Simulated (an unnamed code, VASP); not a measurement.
# Y2NF2 (Y2NF2 MXene monolayer) in two plane-wave programs, part 2 of 2

Aim: how closely do two programs agree when they are given the same cell, functional and k mesh? Of the first pair: The structure shown is the start of the unnamed-code relaxation below; VASP solves that cell, so the two are compared at the walk's first step.

VASP 6.6.1 and the unnamed code.

So far: Set-up; the unnamed code: relaxation, PBE with D3(BJ).

### Step 3. VASP: single point, PBE with D3(BJ), start cell, pair 1

Level of this step: PBE with D3(BJ), zero-moment start; plane waves and PAW (F, Y_sv, N) (VASP).

The same cell, functional, mesh and smearing now go to VASP, with its own data sets.

Lines of VASP's logs that name or quote its potential files are left out.

The input, INCAR:

```
SYSTEM = Y2NF2
PREC = Accurate
ENCUT = 520
EDIFF = 1E-06
NELM = 200
ISMEAR = -1
SIGMA = 0.05
LREAL = .FALSE.
ALGO = Normal
GGA = PE
IVDW = 12
NBANDS = 29
ISPIN = 2
MAGMOM = -0 -0 -0 -0 0
LASPH = .TRUE.
LMAXMIX = 4
LORBIT = 11
LWAVE = .FALSE.
LCHARG = .FALSE.
ISIF = 2
LDIPOL = .TRUE.
IDIPOL = 3
DIPOL = 0.5 0.5 0.5
LVHAR = .TRUE.
GGA_COMPAT = .FALSE.
NELMDL = -8
KPAR = 2
```

The input, POSCAR:

```
Y2NF2
1.0
    3.4062600000      0.0000000000      0.0000000000
   -1.7031300000      2.9499080000      0.0000000000
    0.0000000000      0.0000000000     40.9953010000
F Y N
2 2 1
Direct
    0.3333333333      0.6666666667      0.4390747125
    0.6666666667      0.3333333333      0.5609252875
    0.6666666667      0.3333333333      0.4672152791
    0.3333333333      0.6666666667      0.5327847209
    0.0000000000      0.0000000000      0.5000000000
```

The input, KPOINTS:

```
Automatic mesh
0
Gamma
12 12 1
0 0 0
```

Potentials, in the order of the species: F, Y_sv and N (PBE family, release 64).

On the command line:

```
$ mpirun -np 2 vasp_std
```

Numbers of over 12 decimals in the logs are rounded to 6 here.

Output:

```text
[banner, memory and clock lines left out]
running    2 mpi-ranks, on    1 nodes
 distrk:  each k-point on    1 cores,    2 groups
 distr:  one band on    1 cores,    1 groups

 POSCAR found type information on POSCAR F Y N
 POSCAR found :  3 types and       5 ions
 LDA part: xc-table for (Slater+PW92), standard interpolation
 POSCAR, INCAR and KPOINTS ok, starting setup
 FFT: planning ... GRIDC
 FFT: planning ... GRID_SOFT
 FFT: planning ... GRID
 WAVECAR not read
 entering main loop
       N       E                     dE             d eps       ncg     rms          rms(c)
DAV:   1     0.305027675641E+03    0.30503E+03   -0.18924E+04  2916   0.108E+03
DAV:   2     0.929040081605E-01   -0.30493E+03   -0.29695E+03  2947   0.277E+02
DAV:   3    -0.434429119683E+02   -0.43536E+02   -0.43229E+02  3160   0.931E+01
DAV:   4    -0.456378806980E+02   -0.21950E+01   -0.21859E+01  3691   0.203E+01
DAV:   5    -0.456838206463E+02   -0.45940E-01   -0.45928E-01  3204   0.281E+00
DAV:   6    -0.456847587736E+02   -0.93813E-03   -0.93809E-03  3275   0.380E-01
DAV:   7    -0.456847949627E+02   -0.36189E-04   -0.36189E-04  3246   0.619E-02
DAV:   8    -0.456847954495E+02   -0.48682E-06   -0.48690E-06  2827   0.791E-03    0.459E+01
DAV:   9    -0.391680125445E+02    0.65168E+01   -0.37608E+01  2525   0.290E+01    0.424E+01
DAV:  10    -0.389806207570E+02    0.18739E+00   -0.20073E+00  2824   0.748E+00    0.267E+01
DAV:  11    -0.387989294338E+02    0.18169E+00   -0.61484E-01  3225   0.448E+00    0.317E+00
DAV:  12    -0.387870965256E+02    0.11833E-01   -0.10364E-01  2937   0.135E+00    0.689E-01
DAV:  13    -0.387758342536E+02    0.11262E-01   -0.16620E-02  3208   0.666E-01    0.346E-01
DAV:  14    -0.387687928506E+02    0.70414E-02   -0.45205E-03  3088   0.370E-01    0.295E-01
[...]
DAV:  23    -0.387654975173E+02   -0.91184E-04   -0.32947E-06  2567   0.559E-03    0.199E-03
DAV:  24    -0.387655688232E+02   -0.71306E-04   -0.33135E-06  2399   0.452E-03    0.830E-04
DAV:  25    -0.387655867446E+02   -0.17921E-04   -0.35290E-07  2366   0.206E-03    0.547E-04
DAV:  26    -0.387656019197E+02   -0.15175E-04   -0.30127E-07  2213   0.147E-03    0.341E-04
DAV:  27    -0.387656100700E+02   -0.81503E-05   -0.19131E-07  2221   0.122E-03    0.297E-04
DAV:  28    -0.387656132887E+02   -0.32187E-05   -0.29419E-08  2316   0.632E-04    0.163E-04
DAV:  29    -0.387656155474E+02   -0.22587E-05   -0.10685E-08  2111   0.391E-04    0.103E-04
DAV:  30    -0.387656161679E+02   -0.62052E-06   -0.15546E-09  2098   0.217E-04
   1 F= -.39603465E+02 E0= -.39599486E+02  d E =-.795848E-02  mag=    -0.0000
```

From OUTCAR (step 3):

```text
ion  position               nearest neighbor table
   1  0.333  0.667  0.439-   3 2.28   3 2.28   3 2.28
   2  0.667  0.333  0.561-   4 2.28   4 2.28   4 2.28
   3  0.667  0.333  0.467-   1 2.28   1 2.28   1 2.28   5 2.38   5 2.38   5 2.38   4 3.33   4 3.33
                             4 3.33
   4  0.333  0.667  0.533-   2 2.28   2 2.28   2 2.28   5 2.38   5 2.38   5 2.38   3 3.33   3 3.33
                             3 3.33
   5  0.000  0.000  0.500-   3 2.38   4 2.38   3 2.38   4 2.38   3 2.38   4 2.38

  LATTYP: Found a hexagonal cell.
 ALAT       =     3.4062600000
 C/A-ratio  =    12.0352823918

 Subroutine GETGRP returns: Found 12 space group operations
 (whereof 12 operations were pure point group operations)

The static configuration has the point symmetry D_3d.

 Found     19 irreducible k-points:

   k-points           NKPTS =     19   k-points in BZ     NKDIM =     19   number of bands    NBANDS=     29

   dimension x,y,z NGX =    28 NGY =   28 NGZ =  320
   dimension x,y,z NGXF=    56 NGYF=   56 NGZF=  640

   ENCUT  =  520.0 eV  38.22 Ry    6.18 a.u.   6.33  6.33 76.22*2*pi/ulx,y,z

   NELECT =      41.0000    total number of electrons

 k-points in reciprocal lattice and weights: Automatic mesh
   0.00000000  0.00000000  0.00000000       0.007
   0.08333333  0.00000000  0.00000000       0.042
   0.16666667 -0.00000000  0.00000000       0.042
   0.25000000  0.00000000  0.00000000       0.042
   0.33333333  0.00000000  0.00000000       0.042
   0.41666667  0.00000000  0.00000000       0.042
   0.50000000  0.00000000  0.00000000       0.021
   0.08333333  0.08333333  0.00000000       0.042
   0.16666667  0.08333333  0.00000000       0.083
[...]
0.33333333  0.25000000  0.00000000       0.083
   0.33333333  0.33333333  0.00000000       0.014

 dipolmoment           0.000000      0.000000     -0.000000 electrons x Angstroem

 average (electrostatic) potential at core
       1 -83.6753       2 -83.6753       3 -42.0554       4 -42.0554       5 -70.0170

 E-fermi :  -0.9822

 spin component 1
 k-point     1 :       0.0000    0.0000    0.0000
  band No.  band energies     occupation
    ...
     16      -9.0101      1.00000
     17      -9.0047      1.00000
     18      -5.5646      1.00000
     19      -4.5112      1.00000
     20      -4.5112      1.00000
     21      -0.1641      0.00000
     22       0.2936      0.00000
     23       0.3659      0.00000
     24       0.4423      0.00000
     25       0.4423      0.00000
    ...

 k-point     2 :       0.0833    0.0000    0.0000
  band No.  band energies     occupation
    ...
     16      -9.0006      1.00000
     17      -8.9231      1.00000
     18      -5.4929      1.00000
     19      -4.6673      1.00000
     20      -4.5325      1.00000
     21       0.0271      0.00000
     22       0.0634      0.00000
     23       0.3485      0.00000
     24       0.5094      0.00000
     25       0.5848      0.00000
    ...

 k-point     3 :       0.1667   -0.0000    0.0000
  band No.  band energies     occupation
    ...
     16      -8.9773      1.00000
     17      -8.8589      1.00000
     18      -5.3395      1.00000
     19      -4.9949      1.00000
     20      -4.5780      1.00000
     21      -0.5075      0.00008
     22       0.3375      0.00000
     23       0.6230      0.00000
     24       0.7367      0.00000
     25       0.9932      0.00000
    ...

 k-point     4 :       0.2500    0.0000    0.0000
  band No.  band energies     occupation
    ...
     17      -8.8602      1.00000
     18      -5.3247      1.00000
     19      -5.1572      1.00000
     20      -4.6144      1.00000
     21      -1.1008      0.91460
     22       0.6508      0.00000
     23       1.1085      0.00000
     24       1.2324      0.00000
     25       1.6149      0.00000
     26       1.9834      0.00000
    ...

 k-point     5 :       0.3333    0.0000    0.0000
  band No.  band energies     occupation
    ...
     17      -8.7555      1.00000
     18      -5.4871      1.00000
     19      -5.0655      1.00000
     20      -4.6261      1.00000
     21      -1.5731      0.99999
     22       0.9920      0.00000
     23       1.6113      0.00000
     24       1.9337      0.00000
     25       2.1024      0.00000
     26       2.3532      0.00000
    ...

 k-point     6 :       0.4167    0.0000    0.0000
  band No.  band energies     occupation
    ...
     17      -8.7070      1.00000
     18      -5.5669      1.00000
     19      -4.9964      1.00000
     20      -4.6219      1.00000
     21      -1.8698      1.00000
     22       1.1383      0.00000
     23       2.0137      0.00000
     24       2.3573      0.00000
     25       2.8873      0.00000
     26       3.0181      0.00000
    ...

 Edisp (eV)   -0.83785

  Total       2.84971     2.84971     2.03566     0.00000     0.00000     0.00000
  in kB      11.08385    11.08385     7.91762     0.00000     0.00000     0.00000
  external pressure =       10.03 kB  Pullay stress =        0.00 kB

  energy-cutoff  :      520.00
  volume of cell :      411.93
      direct lattice vectors                 reciprocal lattice vectors
     3.406260000  0.000000000  0.000000000     0.293577120  0.169496811  0.000000000
    -1.703130000  2.949908000  0.000000000     0.000000000  0.338993623  0.000000000
     0.000000000  0.000000000 40.995301000     0.000000000  0.000000000  0.024393040

 POSITION                                       TOTAL-FORCE (eV/Angst)
 -----------------------------------------------------------------------------------
     -0.00000      1.96661     18.00000        -0.000000      0.000000     -1.018535
      1.70313      0.98330     22.99530         0.000000      0.000000      1.018535
      1.70313      0.98330     19.15363        -0.000000      0.000000      1.098247
     -0.00000      1.96661     21.84167        -0.000000      0.000000     -1.098247
      0.00000      0.00000     20.49765        -0.000000      0.000000     -0.000000
 -----------------------------------------------------------------------------------
    total drift:                                0.000000      0.000000     -0.000000

  FREE ENERGIE OF THE ION-ELECTRON SYSTEM (eV)
  ---------------------------------------------------
  free  energy   TOTEN  =       -39.6034649539 eV

  energy  without entropy=      -39.5955064714  energy(sigma->0) =      -39.59948571

 vacuum level on the upper side and lower side of the slab         1.412         1.412

 total charge
# of ion       s       p       d       f       tot
--------------------------------------------------
    1        1.737   4.384   0.000   0.000   6.121
    2        1.737   4.384   0.000   0.000   6.121
    3        2.174   6.459   1.202   0.117   9.952
    4        2.174   6.459   1.202   0.117   9.952
    5        1.242   2.438   0.000   0.000   3.681
--------------------------------------------------
tot          9.065  24.124   2.403   0.235  35.828

 magnetization (x)
# of ion       s       p       d       f       tot
--------------------------------------------------
    1        0.000   0.000   0.000   0.000   0.000
    2        0.000   0.000   0.000   0.000   0.000
    3       -0.000   0.000  -0.000  -0.000  -0.000
    4       -0.000   0.000  -0.000  -0.000  -0.000
    5       -0.000   0.000   0.000   0.000   0.000
--------------------------------------------------
tot         -0.000   0.000  -0.000  -0.000  -0.000

[... 4 further parts left out ...]
```

This run allows spin, but its moments start at zero, where symmetry between the spins tends to hold them. Its electron count is odd, so without a moment it is a metal by construction.

### Step 4. Side by side

Known differences besides the potentials themselves: the unnamed code cuts the interaction across the vacuum, VASP repeats the sheet with a dipole correction (LDIPOL); the cutoff is 420 eV in the unnamed code and 520 eV in VASP. Total energies have different zeros and are not compared.

Forces (eV/Å; atoms numbered as in POSCAR):

```tsv
atom	unnamed code x, y, z	VASP x, y, z
F1	0.000, 0.000, -1.018	0.000, 0.000, -1.019
F2	0.000, 0.000, 1.018	0.000, 0.000, 1.019
Y3	0.000, 0.000, 1.090	0.000, 0.000, 1.098
Y4	0.000, 0.000, -1.090	0.000, 0.000, -1.098
N5	0.000, 0.000, 0.000	0.000, 0.000, 0.000
```

The forces differ by 3.1 meV/Å r.m.s., which is 0.6 % of the r.m.s. force of 0.547 eV/Å (both taken over all components). Moments aren't recorded for both runs of this pair, so they may hold unlike magnetic states. Where the cell holds vacuum, a pressure given here is an average over it and none of the material.

### Step 5. The unnamed code: relaxation, PBE with D3(BJ)

This run makes the geometry at which the two programs are then compared.

The structure compared here is the end of the unnamed-code relaxation.

This is the run of step 2 again, met here at its other cell.

### Step 6. VASP: single point, PBE with D3(BJ), relaxed cell, pair 2

The same cell, functional, mesh and smearing now go to VASP, with its own data sets.

INCAR is that of step 3.

The input, POSCAR:

```
Y2NF2
1.0
    3.4418113798      0.0000000000      0.0000000000
   -1.7209056899      2.9806960899      0.0000000000
    0.0000000000      0.0000000000     40.9953007083
F Y N
2 2 1
Direct
    0.3333333333      0.6666666667      0.4369138103
    0.6666666667      0.3333333333      0.5630861897
    0.6666666667      0.3333333333      0.4675450615
    0.3333333333      0.6666666667      0.5324549385
    0.0000000000      0.0000000000      0.5000000000
```

KPOINTS is that of step 3.

On the command line:

```
$ mpirun -np 2 vasp_std
```

Output:

```text
[... set-up lines as in an earlier step ...]
 entering main loop
       N       E                     dE             d eps       ncg     rms          rms(c)
DAV:   1     0.310204125061E+03    0.31020E+03   -0.18590E+04  2940   0.107E+03
DAV:   2     0.118129100716E+01   -0.30902E+03   -0.30196E+03  2963   0.279E+02
DAV:   3    -0.433615739109E+02   -0.44543E+02   -0.44248E+02  3166   0.941E+01
DAV:   4    -0.455885239483E+02   -0.22270E+01   -0.22175E+01  3739   0.205E+01
[...]
DAV:  29    -0.389202926059E+02   -0.20083E-05   -0.17423E-08  2340   0.485E-04    0.194E-04
DAV:  30    -0.389202938098E+02   -0.12039E-05   -0.39539E-09  2108   0.259E-04    0.742E-05
DAV:  31    -0.389202941800E+02   -0.37019E-06   -0.24654E-10  1866   0.161E-04
   1 F= -.39735769E+02 E0= -.39731534E+02  d E =-.846921E-02  mag=     0.0000
```

OUTCAR, selected parts (step 6):

```text
 Edisp (eV)   -0.81547

  Total      -0.06702    -0.06702    -0.11215    -0.00000     0.00000     0.00000
  in kB      -0.25532    -0.25532    -0.42723    -0.00000     0.00000     0.00000
  external pressure =       -0.31 kB  Pullay stress =        0.00 kB

 POSITION                                       TOTAL-FORCE (eV/Angst)
 -----------------------------------------------------------------------------------
     -0.00000      1.98713     17.91141        -0.000000     -0.000000     -0.000825
      1.72091      0.99357     23.08389         0.000000      0.000000      0.000825
      1.72091      0.99357     19.16715         0.000000     -0.000000      0.007796
     -0.00000      1.98713     21.82815        -0.000000      0.000000     -0.007796
      0.00000      0.00000     20.49765        -0.000000      0.000000      0.000000
 -----------------------------------------------------------------------------------
    total drift:                               -0.000000      0.000000     -0.000000

  FREE ENERGIE OF THE ION-ELECTRON SYSTEM (eV)
  ---------------------------------------------------
  free  energy   TOTEN  =       -39.7357685856 eV

  energy  without entropy=      -39.7272993709  energy(sigma->0) =      -39.73153398

 magnetization (x)
# of ion       s       p       d       f       tot
--------------------------------------------------
    1       -0.000  -0.000   0.000   0.000  -0.000
    2       -0.000  -0.000   0.000   0.000  -0.000
    3        0.000   0.000  -0.000  -0.000   0.000
    4        0.000   0.000  -0.000  -0.000   0.000
    5       -0.000   0.000   0.000   0.000   0.000
--------------------------------------------------
tot          0.000  -0.000  -0.000  -0.000  -0.000

[... 1 part as in an earlier step ...]

[... 2 further parts left out ...]
[key lines of the parts left out:]
E-fermi :  -1.7542
```

### Step 7. Differences

The largest component of a force difference here is 8 meV/Å. Where the cell holds vacuum, a pressure given here is an average over it and none of the material.

### Step 8. Results

```yaml
r_m_s_force_difference_single_point_pbe_with_d3_bj_start_cell_pair_1: 0.57 % of the r.m.s. force
r_m_s_force_difference_single_point_pbe_with_d3_bj_relaxed_cell_pair_2: 2.9 meV/Å
```

In words: The r.m.s. force difference is 2.9 meV/Å (single point, PBE with D3(BJ), relaxed cell, pair 2), within the 12 meV/Å picked in this series as the mark of a large difference. Such differences can come from data sets, numerical settings and the points named under the comparisons, not from the functional's error against experiment.

[Lines on the potential files, build, host, timing and source positions are cut from VASP's logs without a mark.]

[Logs are printed without paths, hosts, clocks, repeated set-up lines and the standing remarks that a program may print on its own settings, such as how far it seeks lower states.]

[Hosts, paths, dates, database ids (printed as entryN), source tags and the programs' standing remarks are cut or masked in the printed files.]

[VASP runs that did not converge can be left out without a line of their own.]
